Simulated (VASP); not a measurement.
# LaTe (Fm-3m) in VASP: single point with PBEsol

Aim: the single point of LaTe with PBEsol.

Program: VASP 6.6.1. These are calculated values, not measurements. Logs are shortened: lines on timing, memory, paths and dates and some standing lists are left out, and cuts for length are marked.

**1. The cell of the first run**

It takes space group Fm-3m (No. 225, cubic). Conventional cell: a = 6.390 Å, b = 6.390 Å, c = 6.390 Å, α = 90.00°, β = 90.00°, γ = 90.00°. Within 4.2 Å of La (site symmetry m-3m) lie 6 Te at 3.20 Å. Within 4.2 Å of Te (site symmetry m-3m) lie 6 La at 3.20 Å.

**2. Single point, PBEsol (32.62 Å³/atom)**

The input, INCAR:

```
ALGO = Normal
EDIFF = 1E-6
ENCUT = 500
GGA = PS
GGA_COMPAT = False
ISIF = 2
ISMEAR = 0
LASPH = True
LCHARG = False
LMAXMIX = 6
LREAL = False
LWAVE = False
NBANDS = 16
NELM = 200
PREC = Accurate
SIGMA = 0.05
```

The input, KPOINTS:

```
k-points
0
Gamma
  10 10 10
```

The input, POSCAR:

```
LaTe
1.0
    0.0000000000      3.1952458310      3.1952458310
    3.1952458310      0.0000000000      3.1952458310
    3.1952458310      3.1952458310      0.0000000000
La Te
1 1
Direct
    0.5000000000      0.5000000000      0.5000000000
    0.0000000000      0.0000000000      0.0000000000
```

Potentials or basis: VASP PAW PBE potentials, release 64 (La, Te).

The run is started by

```sh
cat potpaw_PBE.64/La/POTCAR potpaw_PBE.64/Te/POTCAR > POTCAR
mpirun -np 1 vasp_std > vasp.out
```

OUTCAR:

```text
EDIFF = 1E-6
   ENCUT = 500
   GGA = PS
   ISIF = 2
   ISMEAR = 0
   LASPH = True
   LREAL = False
   NELM = 200
   PREC = Accurate

 ion  position               nearest neighbor table
   1  0.500  0.500  0.500-   2 3.20   2 3.20   2 3.20   2 3.20   2 3.20   2 3.20
   2  0.000  0.000  0.000-   1 3.20   1 3.20   1 3.20   1 3.20   1 3.20   1 3.20

  LATTYP: Found a face centered cubic cell.
 ALAT       =     6.3904916620

  Lattice vectors:

 A1 = (   0.0000000000,   3.1952458310,   3.1952458310)
 A2 = (   3.1952458310,   0.0000000000,   3.1952458310)
 A3 = (   3.1952458310,   3.1952458310,   0.0000000000)

Analysis of symmetry for initial positions (statically):
=====================================================================
 Subroutine PRICEL returns:
 Original cell was already a primitive cell.

 Routine SETGRP: Setting up the symmetry group for a
 face centered cubic supercell.

 Subroutine GETGRP returns: Found 48 space group operations
 (whereof 48 operations were pure point group operations)
 out of a pool of 48 trial point group operations.

The static configuration has the point symmetry O_h .

Analysis of symmetry for dynamics (positions and initial velocities):
=====================================================================
 Subroutine PRICEL returns:
 Original cell was already a primitive cell.

 Routine SETGRP: Setting up the symmetry group for a
 face centered cubic supercell.

 Subroutine GETGRP returns: Found 48 space group operations
 (whereof 48 operations were pure point group operations)
 out of a pool of 48 trial point group operations.

The dynamic configuration has the point symmetry O_h .

 Subroutine INISYM returns: Found 48 space group operations
 (whereof 48 operations are pure point group operations),
 and found     1 'primitive' translations

----------------------------------------------------------------------------------------

                                     Primitive cell

  volume of cell :      65.2443

  direct lattice vectors                    reciprocal lattice vectors
     0.000000000  3.195245831  3.195245831    -0.156482483  0.156482483  0.156482483
     3.195245831  0.000000000  3.195245831     0.156482483 -0.156482483  0.156482483
     3.195245831  3.195245831  0.000000000     0.156482483  0.156482483 -0.156482483

  length of vectors
     4.518759989  4.518759989  4.518759989     0.271035610  0.271035610  0.271035610

  position of ions in fractional coordinates (direct lattice)
     0.500000000  0.500000000  0.500000000
     0.000000000  0.000000000  0.000000000

  ion indices of the primitive-cell ions
   primitive index   ion index
                 1           1
                 2           2

----------------------------------------------------------------------------------------

 KPOINTS: k-points

Automatic generation of k-mesh.
 Grid dimensions read from file:
 generate k-points for:   10   10   10

 Generating k-lattice:

  Cartesian coordinates                     Fractional coordinates (reciprocal lattice)
    -0.015648248  0.015648248  0.015648248     0.100000000  0.000000000  0.000000000
     0.015648248 -0.015648248  0.015648248     0.000000000  0.100000000  0.000000000
     0.015648248  0.015648248 -0.015648248     0.000000000  0.000000000  0.100000000

  Length of vectors
     0.027103561  0.027103561  0.027103561

  Shift w.r.t. Gamma in fractional coordinates (k-lattice)
     0.000000000  0.000000000  0.000000000

 Subroutine IBZKPT returns following result:
 ===========================================

 Found     47 irreducible k-points:

 Following reciprocal coordinates:
            Coordinates               Weight
  0.000000  0.000000  0.000000      1.000000
  0.100000  0.000000  0.000000      8.000000
  0.200000  0.000000  0.000000      8.000000
  0.300000  0.000000  0.000000      8.000000
  0.400000  0.000000  0.000000      8.000000
  0.500000  0.000000  0.000000      4.000000
[... 16 lines left out ...]
  0.300000  0.300000  0.000000      6.000000
  0.400000  0.300000  0.000000     24.000000
 [... further k-points ...]
   k-points           NKPTS =     47   k-points in BZ     NKDIM =     47   number of bands    NBANDS=     16
   number of dos      NEDOS =    301   number of ions     NIONS =      2
   total plane-waves  NPLWV =  46656
   dimension x,y,z NGX =    36 NGY =   36 NGZ =   36
   dimension x,y,z NGXF=    72 NGYF=   72 NGZF=   72
   ions per type =               1   1
   NGX,Y,Z   is equivalent  to a cutoff of  13.24, 13.24, 13.24 a.u.
   NGXF,Y,Z  is equivalent  to a cutoff of  26.49, 26.49, 26.49 a.u.
 SYSTEM =  unknown system
   PREC   = accura    normal or accurate (medium, high low for compatibility)
   ISTART =      0    job   : 0-new  1-cont  2-samecut
   ICHARG =      2    charge: 1-file 2-atom 10-const
   ISPIN  =      1    spin polarized calculation?
   LNONCOLLINEAR =      F non collinear calculations
   LSORBIT =      F    spin-orbit coupling
   LASPH  =      T    aspherical Exc in radial PAW
   ENCUT  =  500.0 eV  36.75 Ry    6.06 a.u.   8.24  8.24  8.24*2*pi/ulx,y,z
   NELM   =    200;   NELMIN=  2; NELMDL= -5     # of ELM steps
   EDIFF  = 0.1E-05   stopping-criterion for ELM
   LREAL  =      F    real-space projection
   EDIFFG = 0.1E-04   stopping-criterion for IOM
   NSW    =      0    number of steps for IOM
   IBRION =     -1    ionic relax: 0-MD 1-quasi-New 2-CG
   NFREE  =      0    steps in history (QN), initial steepest desc. (CG)
   ISIF   =      2    stress and relaxation
   ISYM   =      2    0-nonsym 1-usesym 2-fastsym
   POTIM  = 0.5000    time-step for ionic-motion
   TEBEG  =    0.0;   TEEND  =   0.0 temperature during run
   PSTRESS=    0.0 pullay stress
   NELECT =      17.0000    total number of electrons
   NUPDOWN=      -1.0000    fix difference up-down
   EMIN   =  10.00;   EMAX   =-10.00  energy-range for DOS
   EFERMI =   0.00;   METHOD = LEGACY
   ISMEAR =     0;   SIGMA  =   0.05  broadening in eV -4-tet -1-fermi 0-gaus
   EFERMI_NEDOS =   21; number of points for ismear=-14 and -15
   IALGO  =     38    algorithm
   IMIX   =      4    mixing-type and parameters
     AMIX     =   0.40;   BMIX     =  1.00
     AMIX_MAG =   1.60;   BMIX_MAG =  1.00
  volume/ion in A,a.u.               =      32.62       220.15
  Fermi-wavevector in a.u.,A,eV,Ry     =   1.045627  1.975949 14.875742  1.093336
  Thomas-Fermi vector in A             =   2.180431
   LORBIT       =      0    0 simple, 1 ext, 2 COOP (PROOUT), +10 PAW based schemes
   GGA     = PS    functional components
   LHFCALC =     F    Hartree Fock is set to
   AEXX    =    0.0000 exact exchange contribution
   IVDW    =     0    specifies the selected vdW correction
   LEPSILON=     F    determine dielectric tensor
   LRPA    =     F    only Hartree local field effects (RPA)
 non-spin polarized calculation
 Gauss-broadening in eV      SIGMA  =   0.05
  energy-cutoff  :      500.00
  volume of cell :       65.24
 maximum number of plane-waves:      1676
 NGX is ok and might be reduce to    36
   NGX = 17   NGY = 17   NGZ = 17

 number of electron      16.9999999 magnetization

 Free energy of the ion-electron system (eV)
  ---------------------------------------------------
  ext. energy  EPLUGINS =         0.00000000
  ---------------------------------------------------
  free energy    TOTEN  =       -12.07035966 eV

  energy without entropy =      -12.06837814  energy(sigma->0) =      -12.06936890

 E-fermi :   8.4513     XC(G=0):  -9.7734

 val. band max:        8.4301819723   @ k =  -0.1000   0.1000   0.0000
 cond. band min:       8.4582647845   @ k =  -0.4000   0.4000   0.2000
 fundamental gap:      0.0280828122
 Fermi energy:         8.4513477240

 k-point     1 :       0.0000    0.0000    0.0000
  band No.  band energies     occupation
      1     -24.9312      2.00000
      2      -8.5987      2.00000
      3      -8.5987      2.00000
      4      -8.5987      2.00000
      5      -3.9342      2.00000
      6       6.1535      2.00000
[... 8 lines left out ...]
     15      10.0910      0.00000
     16      10.0910      0.00000

 k-point     2 :       0.1000    0.0000    0.0000
  band No.  band energies     occupation
      1     -24.9288      2.00000
      2      -8.6570      2.00000
      3      -8.6002      2.00000
      4      -8.6002      2.00000
      5      -3.8232      2.00000
      6       5.6865      2.00000
[... 8 lines left out ...]
     15      10.0924      0.00000
     16      10.1039      0.00000

 k-point     3 :       0.2000    0.0000    0.0000
  band No.  band energies     occupation
      1     -24.9224      2.00000
      2      -8.8006      2.00000
      3      -8.6039      2.00000
      4      -8.6039      2.00000
      5      -3.5337      2.00000
      6       4.7858      2.00000
[... 8 lines left out ...]
     15      10.0961      0.00000
     16      10.1486      0.00000

 k-point     4 :       0.3000    0.0000    0.0000
  band No.  band energies     occupation
      1     -24.9145      2.00000
      2      -8.9632      2.00000
      3      -8.6085      2.00000
      4      -8.6085      2.00000
      5      -3.1713      2.00000
      6       3.9337      2.00000
[... 8 lines left out ...]
     15      10.1006      0.00000
     16      10.2539      0.00000
[... 324 lines left out ...]
 k-point    22 :      -0.2000    0.2000    0.0000
  band No.  band energies     occupation
      1     -24.9117      2.00000
      2      -8.9296      2.00000
      3      -8.6948      2.00000
      4      -8.5993      2.00000
      5      -3.1751      2.00000
      6       3.8584      2.00000
[... 8 lines left out ...]
     15      10.0735      0.00000
     16      10.2677      0.00000

 k-point    23 :       0.3000    0.3000    0.0000
  band No.  band energies     occupation
      1     -24.9088      2.00000
      2      -8.8650      2.00000
      3      -8.6823      2.00000
      4      -8.6823      2.00000
      5      -3.4162      2.00000
      6       4.0590      2.00000
[... 8 lines left out ...]
     15      10.1072      0.00000
     16      10.2518      0.00000

 k-point    24 :       0.4000    0.3000    0.0000
  band No.  band energies     occupation
      1     -24.9037      2.00000
      2      -8.9084      2.00000
      3      -8.7060      2.00000
      4      -8.6939      2.00000
      5      -3.3890      2.00000
      6       4.1805      2.00000
[... 8 lines left out ...]
     15      10.0842      0.00000
     16      10.2873      0.00000

 [... further k-points ...]

------------------------ aborting loop because EDIFF is reached ----------------------------------------

  FORCE on cell =-STRESS in cart. coord.  units (eV):
  Direction    XX          YY          ZZ          XY          YZ          ZX
  --------------------------------------------------------------------------------------
  -------------------------------------------------------------------------------------
  Total       -0.0114999     -0.0114999     -0.0114999      0.0000000      0.0000000      0.0000000
  in kB       -0.2823975     -0.2823975     -0.2823975      0.0000000      0.0000000      0.0000000
  external PRESSURE =      -0.2823975 kB  Pullay stress =       0.0000000 kB

 VOLUME and BASIS-vectors are now :
 -----------------------------------------------------------------------------
  energy-cutoff  :      500.00
  volume of cell :       65.24
      direct lattice vectors                 reciprocal lattice vectors
     0.000000000  3.195245831  3.195245831    -0.156482483  0.156482483  0.156482483
     3.195245831  0.000000000  3.195245831     0.156482483 -0.156482483  0.156482483
     3.195245831  3.195245831  0.000000000     0.156482483  0.156482483 -0.156482483

 POSITION                                       TOTAL-FORCE (eV/Angst)
 -----------------------------------------------------------------------------------
      3.19525      3.19525      3.19525         0.000000      0.000000      0.000000
      0.00000      0.00000      0.00000        -0.000000     -0.000000     -0.000000
 -----------------------------------------------------------------------------------
    total drift:                                0.000000      0.000000      0.000000

  FREE ENERGIE OF THE ION-ELECTRON SYSTEM (eV)
  ---------------------------------------------------
  free  energy   TOTEN  =       -12.0703596588 eV

  energy  without entropy=      -12.0683781388  energy(sigma->0) =      -12.06936890
```

Run time: 43 s. Hardware: 1 thread of Intel Xeon 8481C, shared host; peak memory 0.25 GiB.

Results:

```yaml
Free_energy: -12.0704 eV
Pressure: 0.0 GPa
Band_gap_on_the_k_mesh: zero (an odd number of electrons rules out a gap without spin polarisation)
```

Caveat: the PAW data sets were made with another functional, which shifts forces and pressure a little; spin-orbit coupling is left out, which moves the levels of the heavy elements; an odd number of electrons without spin polarisation forces a metal; a magnetic or distorted state may lie lower.

The gap in the log of VASP goes by the Fermi energy; the results here count the filled bands.